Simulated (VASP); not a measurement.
# W2N3 (P-3m1) in VASP: further runs, part 3 of 3

VASP 6.6.1.

## (5) Single point, r2SCAN

This run uses another cell than the first one, of 9.69 Å³/atom.

Contents of POSCAR:

```
W2N3
1.0
    3.5843272820      0.0000000000      0.0000000000
   -1.7921636410      3.1041184817      0.0000000000
    0.0000000000      0.0000000000      4.3527206316
W N
2 3
Direct
    0.3333333333      0.6666666667      0.2009712030
    0.6666666667      0.3333333333      0.7990287970
    0.0000000000      0.0000000000      0.0000000000
    0.3333333333      0.6666666667      0.6817510512
    0.6666666667      0.3333333333      0.3182489488
```

Contents of INCAR.step1:

```
PREC = Accurate ; ENCUT = 660
ISMEAR = 0 ; SIGMA = 0.1
LREAL = False ; LASPH = True
NELM = 120 ; NBANDS = 30
GGA = PE ; ALGO = Normal
EDIFF = 1E-5 ; LWAVE = True
LCHARG = False ; GGA_COMPAT = False
```

Contents of INCAR.step2:

```
PREC = Accurate ; ENCUT = 660
EDIFF = 1E-6 ; ISMEAR = 0
SIGMA = 0.1 ; LREAL = False
LASPH = True ; NELM = 120
ALGO = Normal ; ISIF = 2
LWAVE = False ; LCHARG = True
METAGGA = R2SCAN ; LMIXTAU = True
LELF = True ; LVHAR = True
NBANDS = 30 ; ISTART = 1
GGA_COMPAT = False
```

Contents of KPOINTS:

```
regular mesh
0
Gamma
  12 12 8
```

Potentials or basis: VASP PAW PBE potentials, release 64 (W_sv, N).

Command:

```
cat potpaw_PBE.64/W_sv/POTCAR potpaw_PBE.64/N/POTCAR > POTCAR
cp INCAR.step1 INCAR
mpirun -np 1 vasp_std > vasp.out
cp INCAR.step2 INCAR
mpirun -np 1 vasp_std > vasp.out
```

OUTCAR:

```text
PREC = Accurate
   ENCUT = 660
   EDIFF = 1E-6
   ISMEAR = 0
   LREAL = False
   LASPH = True
   NELM = 120
   ISIF = 2
   METAGGA = R2SCAN
   ISTART = 1

 ion  position               nearest neighbor table
   1  0.333  0.667  0.201-   4 2.09   5 2.13   5 2.13   5 2.13   3 2.25   3 2.25   3 2.25   4 2.26
                             2 2.71   2 2.71   2 2.71   2 3.33   2 3.33   2 3.33
   2  0.667  0.333  0.799-   5 2.09   4 2.13   4 2.13   4 2.13   3 2.25   3 2.25   3 2.25   5 2.26
                             1 2.71   1 2.71   1 2.71   1 3.33   1 3.33   1 3.33
   3  0.000  0.000  0.000-   1 2.25   2 2.25   2 2.25   1 2.25   2 2.25   1 2.25
   4  0.333  0.667  0.682-   1 2.09   2 2.13   2 2.13   2 2.13   1 2.26
   5  0.667  0.333  0.318-   2 2.09   1 2.13   1 2.13   1 2.13   2 2.26

  LATTYP: Found a hexagonal cell.
 ALAT       =     3.5843272820
 C/A-ratio  =     1.2143758896

  Lattice vectors:

 A1 = (   3.5843272820,   0.0000000000,   0.0000000000)
 A2 = (  -1.7921636410,   3.1041184817,   0.0000000000)
 A3 = (   0.0000000000,   0.0000000000,   4.3527206316)

Analysis of symmetry for initial positions (statically):
=====================================================================
 Subroutine PRICEL returns:
 Original cell was already a primitive cell.

 Routine SETGRP: Setting up the symmetry group for a
 hexagonal supercell.

 Subroutine GETGRP returns: Found 12 space group operations
 (whereof 12 operations were pure point group operations)
 out of a pool of 24 trial point group operations.

The static configuration has the point symmetry D_3d.

Analysis of symmetry for dynamics (positions and initial velocities):
=====================================================================
 Subroutine PRICEL returns:
 Original cell was already a primitive cell.

 Routine SETGRP: Setting up the symmetry group for a
 hexagonal supercell.

 Subroutine GETGRP returns: Found 12 space group operations
 (whereof 12 operations were pure point group operations)
 out of a pool of 24 trial point group operations.

[... 127 lines left out ...]
  volume/ion in A,a.u.               =       9.69        65.36
  Fermi-wavevector in a.u.,A,eV,Ry     =   1.573483  2.973452 33.685969  2.475849
  Thomas-Fermi vector in A             =   2.674761
   LORBIT       =      0    0 simple, 1 ext, 2 COOP (PROOUT), +10 PAW based schemes
   METAGGA = R2SCAN    functional components
   LHFCALC =     F    Hartree Fock is set to
   AEXX    =    0.0000 exact exchange contribution
   IVDW    =     0    specifies the selected vdW correction
   LEPSILON=     F    determine dielectric tensor
   LRPA    =     F    only Hartree local field effects (RPA)
 non-spin polarized calculation
 Gauss-broadening in eV      SIGMA  =   0.10
  energy-cutoff  :      660.00
  volume of cell :       48.43
 maximum number of plane-waves:      1888
   NGX = 15   NGY = 15   NGZ = 19

 number of electron      42.9999993 magnetization

 Free energy of the ion-electron system (eV)
  ---------------------------------------------------
  ext. energy  EPLUGINS =         0.00000000
  ---------------------------------------------------
  free energy    TOTEN  =      -130.38022699 eV

  energy without entropy =     -130.36928333  energy(sigma->0) =     -130.37475516

 E-fermi :  10.8751     XC(G=0): -14.5209

 val. band max:       10.8720785524   @ k =   0.2500   0.0833   0.3750
 cond. band min:      10.8846223411   @ k =   0.4167   0.1667   0.1250
 fundamental gap:      0.0125437888
 Fermi energy:        10.8750807798

 k-point     1 :       0.0000    0.0000    0.0000
  band No.  band energies     occupation
      1     -66.4757      2.00000
      2     -66.3532      2.00000
      3     -30.3960      2.00000
      4     -30.0870      2.00000
      5     -30.0870      2.00000
      6     -29.7304      2.00000
[... 781 lines left out ...]
     29      17.9438      0.00000
     30      17.9725      0.00000

 [... further k-points ...]

------------------------ aborting loop because EDIFF is reached ----------------------------------------

  FORCE on cell =-STRESS in cart. coord.  units (eV):
  Direction    XX          YY          ZZ          XY          YZ          ZX
  --------------------------------------------------------------------------------------
  -------------------------------------------------------------------------------------
  Total        0.9615998      0.9615998      0.9825696      0.0000000     -0.0000000      0.0000000
  in kB       31.8125284     31.8125284     32.5062709      0.0000000     -0.0000000      0.0000000
  external PRESSURE =      32.0437759 kB  Pullay stress =       0.0000000 kB

 VOLUME and BASIS-vectors are now :
 -----------------------------------------------------------------------------
  energy-cutoff  :      660.00
  volume of cell :       48.43
      direct lattice vectors                 reciprocal lattice vectors
     3.584327282  0.000000000  0.000000000     0.278992380  0.161076326  0.000000000
    -1.792163641  3.104118482  0.000000000     0.000000000  0.322152652  0.000000000
     0.000000000  0.000000000  4.352720632     0.000000000  0.000000000  0.229741370

 POSITION                                       TOTAL-FORCE (eV/Angst)
 -----------------------------------------------------------------------------------
     -0.00000      2.06941      0.87477         0.000000     -0.000000      0.054874
      1.79216      1.03471      3.47795        -0.000000      0.000000     -0.054874
      0.00000      0.00000      0.00000        -0.000000      0.000000      0.000000
     -0.00000      2.06941      2.96747         0.000000      0.000000     -0.012344
      1.79216      1.03471      1.38525         0.000000     -0.000000      0.012344
 -----------------------------------------------------------------------------------
    total drift:                               -0.000000      0.000000     -0.000000

  FREE ENERGIE OF THE ION-ELECTRON SYSTEM (eV)
  ---------------------------------------------------
  free  energy   TOTEN  =      -130.3802269915 eV

  energy  without entropy=     -130.3692833313  energy(sigma->0) =     -130.37475516
```

OUTCAR.step1:

```text
PREC = Accurate
   ENCUT = 660
   ISMEAR = 0
   LREAL = False
   LASPH = True
[... 1026 lines left out ...]
      1.79216      1.03471      3.47795        -0.000000     -0.000000     -0.181564
      0.00000      0.00000      0.00000         0.000000      0.000000      0.000000
     -0.00000      2.06941      2.96747         0.000000     -0.000000      0.015590
      1.79216      1.03471      1.38525        -0.000000      0.000000     -0.015590
 -----------------------------------------------------------------------------------
    total drift:                               -0.000000      0.000000     -0.000000

  FREE ENERGIE OF THE ION-ELECTRON SYSTEM (eV)
  ---------------------------------------------------
  free  energy   TOTEN  =       -50.7542000698 eV

  energy  without entropy=      -50.7424760945  energy(sigma->0) =      -50.74833808
```

Run time: 15 min. Hardware: 1 thread of Oxide Virtual Turin-like, shared host; peak memory 0.3 GiB.

What came out:

```
Free energy            : -130.3802 eV
Pressure               : 3.2 GPa
Largest force          : 0.055 eV/Å
Band gap on the k mesh : zero (an odd number of electrons rules out a gap without spin polarisation)
```

Forces in eV/Å, atoms in the order of the input:
```
W    0.000  0.000  0.055
W    0.000  0.000 -0.055
N    0.000  0.000  0.000
N    0.000  0.000 -0.012
N    0.000  0.000  0.012
```

Levels at points of the mesh, in eV from the Fermi level:
| k point | band 18 | band 19 | band 20 | band 21 | band 22 | band 23 | band 24 | band 25 | band 26 | band 27 |
| --- | --- | --- | --- | --- | --- | --- | --- | --- | --- | --- |
| (0.00, 0.00, 0.00) | -3.33 | -3.33 | -1.63 | -1.63 | -1.40 | 1.39 | 2.39 | 2.39 | 3.48 | 5.50 |
| (0.50, 0.00, 0.00) | -3.58 | -3.32 | -2.15 | -1.09 | -0.63 | 1.06 | 1.77 | 2.50 | 3.30 | 3.32 |
| (0.00, 0.00, 0.50) | -3.08 | -2.29 | -2.29 | -1.03 | -1.03 | 2.24 | 2.24 | 5.23 | 5.41 | 5.41 |
| (0.50, 0.00, 0.50) | -3.63 | -3.59 | -1.72 | -0.60 | -0.52 | 1.19 | 2.41 | 2.52 | 4.74 | 4.87 |

Caveat: the cell stands under pressure; the PAW data sets were made with another functional, which shifts forces and pressure a little; spin-orbit coupling is left out, which moves the levels of the heavy elements; an odd number of electrons without spin polarisation forces a metal; a magnetic or distorted state may lie lower.

## (6) The runs side by side

| spin | cell | k mesh | gap on the mesh (eV) | pressure (GPa) | moment (μB) | largest force (eV/Å) |
| --- | --- | --- | --- | --- | --- | --- |
| off | a = 3.426, b = 3.426, c = 5.330 Å, angles 90.0, 90.0, 120.0°, 5 atoms, atomic positions A | 6 × 6 × 4 | none | -18.1 | - | 0.23 |
| collinear | a = 3.572, b = 3.572, c = 4.383 Å, angles 90.0, 90.0, 120.0°, 5 atoms, atomic positions B | 6 × 6 × 4 | none | 3.3 | 0.00 | 0.07 |
| collinear | a = 3.426, b = 3.426, c = 5.330 Å, angles 90.0, 90.0, 120.0°, 5 atoms, atomic positions A | 6 × 6 × 4 | none | -18.0 | 0.00 | 0.23 |
| off | a = 3.584, b = 3.584, c = 4.353 Å, angles 90.0, 90.0, 120.0°, 5 atoms, atomic positions C | 12 × 12 × 8 | none | 3.2 | - | 0.05 |

Alike in all rows: task single point; level r2SCAN; potentials or basis VASP PAW PBE potentials, release 64 (W_sv, N); cutoff (eV) 660; smearing gaussian 0.1 eV.

Caveats: the PAW data sets were made with another functional, which shifts forces and pressure a little; spin-orbit coupling is left out, which moves the levels of the heavy elements; the cell stands under tension (at least some runs); an odd number of electrons without spin polarisation forces a metal (at least some runs); a magnetic or distorted state may lie lower (at least some runs); the cell stands under pressure (at least some runs).

Absolute energies hang on the potentials; compare differences alone.

The gap in the log of VASP goes by the Fermi energy; the results here count the filled bands.